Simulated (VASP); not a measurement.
All values below come from PBE GGA, VASP's PBE PAW potentials (set 64) (plane waves; VASP).

VASP ran on this input.

### POSCAR
```
ZrSe2 monolayer
1
    3.8082948422     0.0000000000     0.0000000000
   -1.9041474212     3.2980803130     0.0000000000
    0.0000000000     0.0000000000    20.9848725281
Se Zr
2 1
Direct
  0.6666670000   0.3333330000   0.4181610000
  0.3333330000   0.6666670000   0.5818390000
  0.0000000000   0.0000000000   0.5000000000
```

**KPOINTS**
```
K-points
0
G
  12 12 1
```

**INCAR**
```
ALGO = Normal
EDIFF = 1E-5
EDIFFG = -0.03
ENCUT = 400
GGA = PE
IBRION = 2
ISIF = 4
ISMEAR = 0
LASPH = .True.
LCHARG = .False.
LMAXMIX = 4
LREAL = .False.
LWAVE = .True.
NELM = 100
NELMIN = 4
NSW = 50
PREC = Normal
SIGMA = 0.05
SYSTEM = ZrSe2 monolayer
```

POTCAR, in this order: Se Zr_sv (PBE.64 set). Program: vasp_std.

Output of the run:

### OSZICAR
```
...
DAV:  11    -0.195495105882E+02   -0.45579E-04   -0.12243E-05   640   0.104E-02    0.178E-03
DAV:  12    -0.195495121237E+02   -0.15354E-05   -0.45120E-07   488   0.284E-03
   2 F= -.19549512E+02 E0= -.19549512E+02  d E =-.130681E+00
       N       E                     dE             d eps       ncg     rms          rms(c)
DAV:   1    -0.195873400823E+02   -0.37829E-01   -0.28389E+00   608   0.130E+01    0.970E-01
DAV:   2    -0.195707829159E+02    0.16557E-01   -0.14506E-01   744   0.220E+00    0.472E-01
DAV:   3    -0.195657051500E+02    0.50778E-02   -0.10089E-02   896   0.700E-01    0.248E-01
DAV:   4    -0.195641164648E+02    0.15887E-02   -0.25479E-03   816   0.324E-01    0.842E-02
DAV:   5    -0.195640794017E+02    0.37063E-04   -0.28246E-04   856   0.102E-01    0.417E-02
DAV:   6    -0.195643646158E+02   -0.28521E-03   -0.14483E-04   640   0.637E-02    0.118E-02
DAV:   7    -0.195646476234E+02   -0.28301E-03   -0.11459E-04   744   0.448E-02    0.110E-02
DAV:   8    -0.195649287632E+02   -0.28114E-03   -0.10623E-04   760   0.397E-02    0.496E-03
DAV:   9    -0.195650137305E+02   -0.84967E-04   -0.17594E-05   680   0.162E-02    0.402E-03
DAV:  10    -0.195650409311E+02   -0.27201E-04   -0.34013E-06   608   0.727E-03    0.186E-03
DAV:  11    -0.195650588760E+02   -0.17945E-04   -0.50420E-06   600   0.611E-03    0.107E-03
DAV:  12    -0.195650597888E+02   -0.91286E-06   -0.24763E-07   432   0.195E-03
   3 F= -.19565060E+02 E0= -.19565060E+02  d E =-.146229E+00
       N       E                     dE             d eps       ncg     rms          rms(c)
DAV:   1    -0.195653134003E+02   -0.25452E-03   -0.15355E-02   608   0.955E-01    0.710E-02
DAV:   2    -0.195652142230E+02    0.99177E-04   -0.83560E-04   736   0.165E-01    0.352E-02
DAV:   3    -0.195651841581E+02    0.30065E-04   -0.62534E-05   848   0.540E-02    0.185E-02
DAV:   4    -0.195651716267E+02    0.12531E-04   -0.14291E-05   496   0.257E-02    0.685E-03
DAV:   5    -0.195651687622E+02    0.28645E-05   -0.30896E-06   304   0.117E-02
   4 F= -.19565169E+02 E0= -.19565169E+02  d E =-.146338E+00
       N       E                     dE             d eps       ncg     rms          rms(c)
DAV:   1    -0.195958892727E+02   -0.30718E-01   -0.15902E+00   608   0.894E+00    0.856E-01
DAV:   2    -0.195821256780E+02    0.13764E-01   -0.82812E-02   640   0.179E+00    0.380E-01
DAV:   3    -0.195790657985E+02    0.30599E-02   -0.54874E-03   824   0.471E-01    0.205E-01
DAV:   4    -0.195777659952E+02    0.12998E-02   -0.36490E-03   808   0.373E-01    0.600E-02
DAV:   5    -0.195776717202E+02    0.94275E-04   -0.24014E-04   824   0.890E-02    0.347E-02
DAV:   6    -0.195775764943E+02    0.95226E-04   -0.15662E-04   864   0.577E-02    0.176E-02
DAV:   7    -0.195775723035E+02    0.41908E-05   -0.35886E-05   736   0.301E-02
   5 F= -.19577572E+02 E0= -.19577572E+02  d E =-.124035E-01
       N       E                     dE             d eps       ncg     rms          rms(c)
DAV:   1    -0.197537254856E+02   -0.17615E+00   -0.14185E+01   608   0.267E+01    0.270E+00
DAV:   2    -0.196325154997E+02    0.12121E+00   -0.78932E-01   648   0.550E+00    0.116E+00
DAV:   3    -0.196068426645E+02    0.25673E-01   -0.44949E-02   816   0.138E+00    0.656E-01
DAV:   4    -0.195941741032E+02    0.12669E-01   -0.35718E-02   800   0.115E+00    0.187E-01
DAV:   5    -0.195931863252E+02    0.98778E-03   -0.22503E-03   856   0.274E-01    0.107E-01
DAV:   6    -0.195919970973E+02    0.11892E-02   -0.11858E-03   864   0.163E-01    0.522E-02
DAV:   7    -0.195914602003E+02    0.53690E-03   -0.38559E-04   840   0.886E-02    0.271E-02
DAV:   8    -0.195915740034E+02   -0.11380E-03   -0.24279E-04   752   0.703E-02    0.179E-02
DAV:   9    -0.195919882874E+02   -0.41428E-03   -0.13076E-04   760   0.504E-02    0.118E-02
DAV:  10    -0.195922082600E+02   -0.21997E-03   -0.28209E-05   664   0.296E-02    0.538E-03
DAV:  11    -0.195923381285E+02   -0.12987E-03   -0.43700E-06   576   0.138E-02    0.272E-03
DAV:  12    -0.195924013956E+02   -0.63267E-04   -0.25488E-06   592   0.603E-03    0.104E-03
DAV:  13    -0.195924271147E+02   -0.25719E-04   -0.11308E-06   504   0.403E-03    0.544E-04
DAV:  14    -0.195924313891E+02   -0.42744E-05   -0.16108E-07   408   0.158E-03
   6 F= -.19592431E+02 E0= -.19592431E+02  d E =-.272626E-01
       N       E                     dE             d eps       ncg     rms          rms(c)
DAV:   1    -0.195936071932E+02   -0.11801E-02   -0.89634E-02   608   0.212E+00    0.201E-01
DAV:   2    -0.195927455552E+02    0.86164E-03   -0.47045E-03   640   0.431E-01    0.905E-02
DAV:   3    -0.195925363338E+02    0.20922E-03   -0.33526E-04   896   0.114E-01    0.481E-02
DAV:   4    -0.195924502256E+02    0.86108E-04   -0.19492E-04   840   0.872E-02    0.144E-02
DAV:   5    -0.195924511799E+02   -0.95437E-06   -0.12403E-05   464   0.211E-02
   7 F= -.19592451E+02 E0= -.19592451E+02  d E =-.272824E-01
       N       E                     dE             d eps       ncg     rms          rms(c)
DAV:   1    -0.195932949984E+02   -0.84477E-03   -0.74462E-02   608   0.193E+00    0.183E-01
DAV:   2    -0.195925299190E+02    0.76508E-03   -0.38486E-03   640   0.390E-01    0.832E-02
DAV:   3    -0.195923482139E+02    0.18171E-03   -0.28308E-04   872   0.105E-01    0.443E-02
DAV:   4    -0.195922972632E+02    0.50951E-04   -0.16843E-04   816   0.806E-02    0.135E-02
DAV:   5    -0.195923084034E+02   -0.11140E-04   -0.10538E-05   424   0.195E-02    0.813E-03
DAV:   6    -0.195923547940E+02   -0.46391E-04   -0.15124E-05   560   0.170E-02    0.439E-03
DAV:   7    -0.195923898095E+02   -0.35015E-04   -0.50225E-06   552   0.110E-02    0.227E-03
DAV:   8    -0.195924455742E+02   -0.55765E-04   -0.10618E-05   600   0.110E-02    0.176E-03
DAV:   9    -0.195924684324E+02   -0.22858E-04   -0.27523E-06   584   0.562E-03    0.118E-03
DAV:  10    -0.195924837661E+02   -0.15334E-04   -0.17636E-06   536   0.457E-03    0.370E-04
DAV:  11    -0.195924883618E+02   -0.45957E-05   -0.38922E-07   472   0.219E-03
   8 F= -.19592488E+02 E0= -.19592488E+02  d E =-.273196E-01
       N       E                     dE             d eps       ncg     rms          rms(c)
DAV:   1    -0.195929049701E+02   -0.42120E-03   -0.29878E-02   608   0.122E+00    0.117E-01
DAV:   2    -0.195926343900E+02    0.27058E-03   -0.15750E-03   640   0.250E-01    0.524E-02
DAV:   3    -0.195925732875E+02    0.61102E-04   -0.10754E-04   896   0.656E-02    0.279E-02
DAV:   4    -0.195925440254E+02    0.29262E-04   -0.65762E-05   824   0.507E-02    0.829E-03
DAV:   5    -0.195925421549E+02    0.18705E-05   -0.39445E-06   328   0.122E-02
   9 F= -.19592542E+02 E0= -.19592542E+02  d E =-.273734E-01
       N       E                     dE             d eps       ncg     rms          rms(c)
DAV:   1    -0.196018297333E+02   -0.92857E-02   -0.41769E-01   608   0.525E+00    0.424E-01
DAV:   2    -0.195956114484E+02    0.62183E-02   -0.24954E-02   704   0.923E-01    0.218E-01
DAV:   3    -0.195942675569E+02    0.13439E-02   -0.30900E-03   848   0.379E-01    0.978E-02
DAV:   4    -0.195938839462E+02    0.38361E-03   -0.47035E-04   848   0.147E-01    0.429E-02
DAV:   5    -0.195937846145E+02    0.99332E-04   -0.99349E-05   872   0.512E-02    0.173E-02
DAV:   6    -0.195937706779E+02    0.13937E-04   -0.15615E-05   616   0.200E-02    0.787E-03
DAV:   7    -0.195938025338E+02   -0.31856E-04   -0.37894E-05   728   0.246E-02    0.763E-03
DAV:   8    -0.195938643829E+02   -0.61849E-04   -0.86868E-06   536   0.129E-02    0.304E-03
DAV:   9    -0.195938994763E+02   -0.35093E-04   -0.38862E-06   560   0.798E-03    0.228E-03
DAV:  10    -0.195939277924E+02   -0.28316E-04   -0.13192E-06   528   0.404E-03    0.131E-03
DAV:  11    -0.195939401886E+02   -0.12396E-04   -0.47295E-07   496   0.280E-03    0.454E-04
DAV:  12    -0.195939465266E+02   -0.63380E-05   -0.24352E-07   464   0.192E-03
  10 F= -.19593947E+02 E0= -.19593947E+02  d E =-.140437E-02
```

OUTCAR:
```
------------------------ aborting loop because EDIFF is reached ----------------------------------------
  FORCE on cell =-STRESS in cart. coord.  units (eV):
  Direction    XX          YY          ZZ          XY          YZ          ZX
  --------------------------------------------------------------------------------------
  Total       -0.0679332     -0.0679332     -0.1123610      0.0000000      0.0000000     -0.0000000
  in kB       -0.4129470     -0.4129470     -0.6830116      0.0000000      0.0000000     -0.0000000
  external PRESSURE =      -0.5029685 kB  Pullay stress =       0.0000000 kB
  volume of cell :      263.57
      direct lattice vectors                 reciprocal lattice vectors
     3.799701011  0.000000000  0.000000000     0.263178602  0.151946229 -0.000000000
    -1.899850506  3.290637765  0.000000000    -0.000000000  0.303892458 -0.000000000
     0.000000000  0.000000000 21.079903826    -0.000000000 -0.000000000  0.047438547
  FREE ENERGIE OF THE ION-ELECTRON SYSTEM (eV)
  ---------------------------------------------------
  free  energy   TOTEN  =       -19.5939465266 eV

  energy  without entropy=      -19.5939465266  energy(sigma->0) =      -19.59394653

 reached required accuracy - stopping structural energy minimisation
```
(Selected blocks of OUTCAR.)

CONTCAR:
```
ZrSe2 monolayer
   1.00000000000000
     3.7997010113195064    0.0000000000176765    0.0000000000000000
    -1.8998505057442194    3.2906377647911946    0.0000000000000000
     0.0000000000000000    0.0000000000000001   21.0799038256253191
  Se              Zr
     2     1
Direct
     0.6666669999999968    0.3333330000000032    0.4247682990533476
     0.3333330000000032    0.6666669999999968    0.5752317009466522
     0.0000000000000000    0.0000000000000000    0.5000000000000000
```

### OUTCAR
```
 val. band max:       -2.7442436323   @ k =   0.0000   0.0000   0.0000

 cond. band min:      -2.2497205185   @ k =   0.5000   0.0000   0.0000


 Fermi energy:        -2.5249972060

 k-point     1 :       0.0000    0.0000    0.0000
  band No.  band energies     occupation
      1     -52.2144      2.00000
      2     -30.2456      2.00000
      3     -30.1422      2.00000
      4     -30.1422      2.00000
      5     -15.6361      2.00000
      6     -14.7713      2.00000
      7      -6.7437      2.00000
      8      -5.2151      2.00000
      9      -5.2151      2.00000
     10      -3.8584      2.00000
     11      -2.7442      2.00000
     12      -2.7442      2.00000
     13      -1.6190      0.00000
     14      -1.6190      0.00000
     15      -1.0412      0.00000
     16       1.7241      0.00000

 k-point     2 :       0.0833    0.0000    0.0000
  band No.  band energies     occupation
      1     -52.2136      2.00000
      2     -30.2429      2.00000
      3     -30.1541      2.00000
      4     -30.1448      2.00000
      5     -15.5766      2.00000
      6     -14.7688      2.00000
      7      -6.6581      2.00000
      8      -5.4159      2.00000
      9      -5.1817      2.00000
     10      -3.6733      2.00000
     11      -3.3167      2.00000
     12      -2.9948      2.00000
     13      -1.5470      0.00000
     14      -1.3453      0.00000
     15      -0.8813      0.00000
     16       1.2830      0.00000

 k-point     3 :       0.1667    0.0000    0.0000
  band No.  band energies     occupation
      1     -52.2115      2.00000
      2     -30.2355      2.00000
      3     -30.1864      2.00000
      4     -30.1518      2.00000
      5     -15.4101      2.00000
      6     -14.7609      2.00000
      7      -6.4236      2.00000
      8      -5.7587      2.00000
      9      -5.1039      2.00000
     10      -4.3193      2.00000
     11      -3.4460      2.00000
     12      -3.3963      2.00000
     13      -1.6598      0.00000
...
```

The cell is a sheet with vacuum, built from ZrSe2 (1T layered).
